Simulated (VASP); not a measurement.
# ThSi2 in VASP: single point with PBE

Aim: the single point of ThSi2 with PBE.

Everything below comes from runs of VASP 6.6.1. Logs are shortened: lines on timing, memory, paths and dates and some standing lists are left out, and cuts for length are marked.

## (1) The cell of the first run

The typed cell holds 6 atoms: a = 5.744 Å, b = 11.509 Å, c = 5.647 Å, α = 144.73°, β = 144.57°, γ = 52.92°.

## (2) Single point, PBE

Contents of INCAR:

```
PREC     = Accurate       # precision mode
ENCUT    = 500            # plane-wave cutoff, eV
EDIFF    = 1E-6           # SCF threshold, eV
ISMEAR   = 0              # smearing method
SIGMA    = 0.05           # smearing width, eV
LREAL    = F              # projectors in reciprocal space
LASPH    = T              # aspherical terms in the spheres
NELM     = 200            # most SCF steps
ALGO     = Normal         # electronic algorithm
ISIF     = 2              # what is computed and relaxed
LWAVE    = F              # write WAVECAR
LCHARG   = F              # write CHGCAR
GGA      = PE             # functional
NBANDS   = 29             # bands
GGA_COMPAT= F            
LMAXMIX  = 6              # l up to which the mixer works
```

Contents of KPOINTS:

```
Automatic mesh
0
Gamma
  7 7 7
```

Contents of POSCAR:

```
ThSi2
1.0
   -1.8026734996      1.8115041220      5.1438383723
    3.6289551276     -3.6342144649     10.2993074811
    1.6371667098      1.6516004426     -5.1457102528
Th Si
2 4
Direct
   -0.0036614414      0.0067266147     -0.0011266410
   -0.0039300555      0.5067261283     -0.0013876543
    0.2940251509      0.1552028507     -0.0011443491
    0.6985096601      0.3581606238     -0.0013309663
    0.2935609356      0.6554057899     -0.0012783409
    0.6987425863      0.8581117876     -0.0013406508
```

Potentials or basis: VASP PAW PBE potentials, release 64 (Th, Si).

The run is started by

```console
cat potpaw_PBE.64/Th/POTCAR potpaw_PBE.64/Si/POTCAR > POTCAR
mpirun -np 1 vasp_std > vasp.out
```

OUTCAR:

```text
PREC = Accurate
   ENCUT = 500
   EDIFF = 1E-6
   ISMEAR = 0
   LREAL = F
   LASPH = T
   NELM = 200
   ISIF = 2
   GGA = PE

 ion  position               nearest neighbor table
   1  0.996  0.007  0.999-   6 3.06   3 3.06   3 3.12   6 3.12   4 3.13   5 3.13   3 3.30   6 3.30
                             5 3.31   4 3.31   2 3.46   2 3.46
   2  0.996  0.507  0.999-   5 3.06   4 3.06   4 3.12   5 3.12   3 3.13   6 3.13   4 3.30   5 3.30
                             6 3.31   3 3.31   1 3.46   1 3.46
   3  0.294  0.155  0.999-   4 2.52   6 2.52   6 2.74   4 2.74   1 3.06   1 3.12   2 3.13   1 3.30
                             2 3.31
   4  0.699  0.358  0.999-   3 2.52   5 2.52   5 2.74   3 2.74   2 3.06   2 3.12   1 3.13   2 3.30
                             1 3.31
   5  0.294  0.655  0.999-   6 2.52   4 2.52   6 2.74   4 2.74   2 3.06   2 3.12   1 3.13   2 3.30
                             1 3.31
   6  0.699  0.858  0.999-   5 2.52   3 2.52   5 2.74   3 2.74   1 3.06   1 3.12   2 3.13   1 3.30
                             2 3.31

  LATTYP: Found a triclinic cell.
 ALAT       =     3.4670577190
 B/A-ratio  =     2.6855113114
 C/A-ratio  =     1.6566537411
 COS(alpha) =     0.0022601526
 COS(beta)  =     0.3295281691
 COS(gamma) =     0.6738322932

  Lattice vectors:

 A1 = (   0.1655067898,  -3.4631045646,   0.0018718805)
 A2 = (  -6.5722749676,  -6.5951955495,  -0.0041432145)
 A3 = (   1.8026734996,  -1.8115041220,  -5.1438383723)

Analysis of symmetry for initial positions (statically):
=====================================================================
 Subroutine PRICEL returns:
 Original cell was already a primitive cell.

 Routine SETGRP: Setting up the symmetry group for a
 triclinic supercell.

 Subroutine GETGRP returns: Found  1 space group operations
 (whereof  1 operations were pure point group operations)
 out of a pool of  2 trial point group operations.

The static configuration has the point symmetry C_1 .

Analysis of symmetry for dynamics (positions and initial velocities):
=====================================================================
 Subroutine PRICEL returns:
 Original cell was already a primitive cell.

 Routine SETGRP: Setting up the symmetry group for a
 triclinic supercell.

 Subroutine GETGRP returns: Found  1 space group operations
 (whereof  1 operations were pure point group operations)
 out of a pool of  2 trial point group operations.

The dynamic configuration has the point symmetry C_1 .

 Subroutine INISYM returns: Found  1 space group operations
 (whereof  1 operations are pure point group operations),
 and found     1 'primitive' translations

----------------------------------------------------------------------------------------

                                     Primitive cell

  volume of cell :     122.7601

  direct lattice vectors                    reciprocal lattice vectors
    -1.802673500  1.811504122  5.143838372     0.013768916  0.289468870  0.097290539
     3.628955128 -3.634214465 10.299307481     0.145137038  0.006962477  0.048411734
     1.637166710  1.651600443 -5.145710253     0.304260439  0.303299194 -0.000183814

  length of vectors
     5.743714141 11.508803790  5.646807316     0.305691444  0.153156560  0.429610114

  position of ions in fractional coordinates (direct lattice)
     0.996338559  0.006726615  0.998873359
     0.996069945  0.506726128  0.998612346
     0.294025151  0.155202851  0.998855651
     0.698509660  0.358160624  0.998669034
     0.293560936  0.655405790  0.998721659
     0.698742586  0.858111788  0.998659349

  ion indices of the primitive-cell ions
   primitive index   ion index
                 1           1
                 2           2
                 3           3
                 4           4
                 5           5
                 6           6

----------------------------------------------------------------------------------------

 KPOINTS: Automatic mesh

Automatic generation of k-mesh.
 Grid dimensions read from file:
 generate k-points for:    7    7    7

 Generating k-lattice:

  Cartesian coordinates                     Fractional coordinates (reciprocal lattice)
     0.001966988  0.041352696  0.013898648     0.142857143  0.000000000  0.000000000
     0.020733863  0.000994640  0.006915962     0.000000000  0.142857143  0.000000000
     0.043465777  0.043328456 -0.000026259    -0.000000000  0.000000000  0.142857143

  Length of vectors
     0.043670206  0.021879509  0.061372873

  Shift w.r.t. Gamma in fractional coordinates (k-lattice)
     0.000000000  0.000000000  0.000000000

 Subroutine IBZKPT returns following result:
 ===========================================

 Found    172 irreducible k-points:

 Following reciprocal coordinates:
            Coordinates               Weight
  0.000000  0.000000  0.000000      1.000000
  0.142857  0.000000  0.000000      2.000000
  0.285714  0.000000  0.000000      2.000000
  0.428571  0.000000  0.000000      2.000000
 -0.000000  0.142857  0.000000      2.000000
  0.142857  0.142857  0.000000      2.000000
[... 16 lines left out ...]
 -0.428571  0.428571 -0.000000      2.000000
 -0.285714  0.428571  0.000000      2.000000
 [... further k-points ...]
   k-points           NKPTS =    172   k-points in BZ     NKDIM =    172   number of bands    NBANDS=     29
   number of dos      NEDOS =    301   number of ions     NIONS =      6
   total plane-waves  NPLWV = 148176
   dimension x,y,z NGX =    42 NGY =   84 NGZ =   42
   dimension x,y,z NGXF=    84 NGYF=  168 NGZF=   84
   ions per type =               2   4
   NGX,Y,Z   is equivalent  to a cutoff of  12.16, 12.13, 12.37 a.u.
   NGXF,Y,Z  is equivalent  to a cutoff of  24.31, 24.27, 24.73 a.u.
 SYSTEM =  unknown system
   PREC   = accura    normal or accurate (medium, high low for compatibility)
   ISTART =      0    job   : 0-new  1-cont  2-samecut
   ICHARG =      2    charge: 1-file 2-atom 10-const
   ISPIN  =      1    spin polarized calculation?
   LNONCOLLINEAR =      F non collinear calculations
   LSORBIT =      F    spin-orbit coupling
   LASPH  =      T    aspherical Exc in radial PAW
   ENCUT  =  500.0 eV  36.75 Ry    6.06 a.u.  10.47 20.98 10.30*2*pi/ulx,y,z
   NELM   =    200;   NELMIN=  2; NELMDL= -5     # of ELM steps
   EDIFF  = 0.1E-05   stopping-criterion for ELM
   LREAL  =      F    real-space projection
   EDIFFG = 0.1E-04   stopping-criterion for IOM
   NSW    =      0    number of steps for IOM
   IBRION =     -1    ionic relax: 0-MD 1-quasi-New 2-CG
   NFREE  =      0    steps in history (QN), initial steepest desc. (CG)
   ISIF   =      2    stress and relaxation
   ISYM   =      2    0-nonsym 1-usesym 2-fastsym
   POTIM  = 0.5000    time-step for ionic-motion
   TEBEG  =    0.0;   TEEND  =   0.0 temperature during run
   PSTRESS=    0.0 pullay stress
   NELECT =      40.0000    total number of electrons
   NUPDOWN=      -1.0000    fix difference up-down
   EMIN   =  10.00;   EMAX   =-10.00  energy-range for DOS
   EFERMI =   0.00;   METHOD = LEGACY
   ISMEAR =     0;   SIGMA  =   0.05  broadening in eV -4-tet -1-fermi 0-gaus
   EFERMI_NEDOS =   21; number of points for ismear=-14 and -15
   IALGO  =     38    algorithm
   IMIX   =      4    mixing-type and parameters
     AMIX     =   0.40;   BMIX     =  1.00
     AMIX_MAG =   1.60;   BMIX_MAG =  1.00
  volume/ion in A,a.u.               =      20.46       138.07
  Fermi-wavevector in a.u.,A,eV,Ry     =   1.126529  2.128831 17.266714  1.269068
  Thomas-Fermi vector in A             =   2.263211
   LORBIT       =      0    0 simple, 1 ext, 2 COOP (PROOUT), +10 PAW based schemes
   GGA     = PE    functional components
   LHFCALC =     F    Hartree Fock is set to
   AEXX    =    0.0000 exact exchange contribution
   IVDW    =     0    specifies the selected vdW correction
   LEPSILON=     F    determine dielectric tensor
   LRPA    =     F    only Hartree local field effects (RPA)
 non-spin polarized calculation
 Gauss-broadening in eV      SIGMA  =   0.05
  energy-cutoff  :      500.00
  volume of cell :      122.76
 maximum number of plane-waves:      3139
 NGX is ok and might be reduce to    42
   NGX = 21   NGY = 41   NGZ = 21

 number of electron      40.0000000 magnetization

 Free energy of the ion-electron system (eV)
  ---------------------------------------------------
  ext. energy  EPLUGINS =         0.00000000
  ---------------------------------------------------
  free energy    TOTEN  =       -38.36898459 eV

  energy without entropy =      -38.36441871  energy(sigma->0) =      -38.36670165

 E-fermi :   8.5369     XC(G=0): -11.0085

 val. band max:        8.5262359216   @ k =   0.4286  -0.4286   0.4286
 cond. band min:       8.5405984974   @ k =  -0.0000   0.1429   0.1429
 fundamental gap:      0.0143625758
 Fermi energy:         8.5369131602

 k-point     1 :       0.0000    0.0000    0.0000
  band No.  band energies     occupation
      1     -30.8545      2.00000
      2     -30.7387      2.00000
      3      -9.8166      2.00000
      4      -9.1340      2.00000
      5      -8.8980      2.00000
      6      -8.1557      2.00000
[... 21 lines left out ...]
     28      11.0495      0.00000
     29      11.2193      0.00000

 k-point     2 :       0.1429    0.0000    0.0000
  band No.  band energies     occupation
      1     -30.8338      2.00000
      2     -30.7190      2.00000
      3      -9.7598      2.00000
      4      -9.0952      2.00000
      5      -8.8501      2.00000
      6      -8.4652      2.00000
[... 21 lines left out ...]
     28      10.7638      0.00000
     29      11.0765      0.00000

 k-point     3 :       0.2857    0.0000    0.0000
  band No.  band energies     occupation
      1     -30.7869      2.00000
      2     -30.6743      2.00000
      3      -9.6311      2.00000
      4      -9.2010      2.00000
      5      -8.9982      2.00000
      6      -8.9134      2.00000
[... 638 lines left out ...]
      5      -8.9643      2.00000
      6      -8.8086      2.00000
[... 21 lines left out ...]
     28      10.7884      0.00000
     29      11.2522      0.00000

 k-point    24 :      -0.2857    0.4286    0.0000
  band No.  band energies     occupation
      1     -30.7448      2.00000
      2     -30.7174      2.00000
      3      -9.1229      2.00000
      4      -9.0661      2.00000
      5      -9.0033      2.00000
      6      -8.8840      2.00000
[... 21 lines left out ...]
     28      10.4442      0.00000
     29      11.0175      0.00000

 [... further k-points ...]

------------------------ aborting loop because EDIFF is reached ----------------------------------------

  FORCE on cell =-STRESS in cart. coord.  units (eV):
  Direction    XX          YY          ZZ          XY          YZ          ZX
  --------------------------------------------------------------------------------------
  -------------------------------------------------------------------------------------
  Total        0.4012737      0.3410414      0.3501546     -0.0729008      0.0165946     -0.0058150
  in kB        5.2371376      4.4510281      4.5699674     -0.9514486      0.2165807     -0.0758928
  external PRESSURE =       4.7527110 kB  Pullay stress =       0.0000000 kB

 VOLUME and BASIS-vectors are now :
 -----------------------------------------------------------------------------
  energy-cutoff  :      500.00
  volume of cell :      122.76
      direct lattice vectors                 reciprocal lattice vectors
    -1.802673500  1.811504122  5.143838372     0.013768916  0.289468870  0.097290539
     3.628955128 -3.634214465 10.299307481     0.145137038  0.006962477  0.048411734
     1.637166710  1.651600443 -5.145710253     0.304260439  0.303299194 -0.000183814

 POSITION                                       TOTAL-FORCE (eV/Angst)
 -----------------------------------------------------------------------------------
     -0.13634      3.43017      0.05437        -0.000015     -0.000395      0.000397
      1.67819      1.61214      5.20398        -0.000343      0.000371      0.000417
      1.66849      1.61830     -2.02892        -0.000866     -0.002364     -0.008802
      1.67555      1.61312      2.14297         0.001978      0.002289      0.011726
      3.48432     -0.20061      3.12112        -0.002227     -0.002248     -0.011965
      3.48942     -0.20340      7.29336         0.001472      0.002347      0.008226
 -----------------------------------------------------------------------------------
    total drift:                               -0.000043      0.000043     -0.000015

  FREE ENERGIE OF THE ION-ELECTRON SYSTEM (eV)
  ---------------------------------------------------
  free  energy   TOTEN  =       -38.3689845942 eV

  energy  without entropy=      -38.3644187140  energy(sigma->0) =      -38.36670165
```

Wall time 43 min (1 thread of Intel Xeon 8259CL, shared host); peak memory 0.79 GiB.

Results:

```
Free energy            : -38.3690 eV
Pressure               : 0.5 GPa
Largest force          : 0.012 eV/Å
Band gap on the k mesh : zero (bands 20 and 21 overlap by 1.49 eV)
```

Forces in eV/Å, atoms in the order of the input:
```
Th   0.000  0.000  0.000
Th   0.000  0.000  0.000
Si  -0.001 -0.002 -0.009
Si   0.002  0.002  0.012
Si  -0.002 -0.002 -0.012
Si   0.001  0.002  0.008
```

Stress tensor (GPa, compression positive):
```
 0.52 -0.10 -0.01
-0.10  0.45  0.02
-0.01  0.02  0.46
```

Caveat: spin-orbit coupling is left out, which moves the levels of the heavy elements.
